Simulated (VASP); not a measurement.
Input:

```
CELL_PARAMETERS angstrom
      4.64982     0.00000     0.00000
      0.00000     2.64366     0.00000
      0.00000     0.00000    24.06574
ATOMIC_POSITIONS crystal
  Zn 0.25000 0.50000 0.37315
  Zn 0.75000 0.00000 0.34144
  Zn 0.25000 0.00000 0.46829
  Zn 0.75000 0.50000 0.43658
  Zn 0.25000 0.50000 0.56342
  Zn 0.75000 0.00000 0.53171
  Zn 0.25000 0.00000 0.65856
  Zn 0.75000 0.50000 0.62685
```

All values below come from PBEsol GGA, VASP's PBE PAW potentials (set 64) (plane waves; VASP 6.6.1). Settings: PREC = Normal, EDIFF = 1E-5, 400 eV cut-off, 6×10×1 Γ-centred mesh, first-order Methfessel-Paxton smearing of 0.10 eV, potentials Zn.

Problem. The ions are relaxed. What does this cell relax into?

Solution. 
```
CELL_PARAMETERS angstrom
      4.64982     0.00000     0.00000
      0.00000     2.64366     0.00000
      0.00000     0.00000    24.06574
ATOMIC_POSITIONS crystal
  Zn 0.25000 0.50000 0.35356
  Zn 0.75000 0.00000 0.35205
  Zn 0.25000 0.00000 0.45205
  Zn 0.75000 0.50000 0.45059
  Zn 0.25000 0.50000 0.54941
  Zn 0.75000 0.00000 0.54795
  Zn 0.25000 0.00000 0.64795
  Zn 0.75000 0.50000 0.64644
```

Problem. How much energy does the relaxation gain?

Solution. The energy (σ→0) changes by -46.0 meV/atom, in 14 ionic steps.

The cell is a thin slab with vacuum, built from Zn (hcp): (100) face. Its in-plane lattice is held fixed, and the symmetry of the start lets the atoms move only along the surface normal, so a lower structure with layers shifted sideways isn't ruled out. The eight atomic layers merge in pairs into four nearly flat ones, through the whole slab, so the end structure is no longer hcp (100), and the energy gained is that of this thin film's rearrangement, not the relaxation energy of a thick crystal's surface.
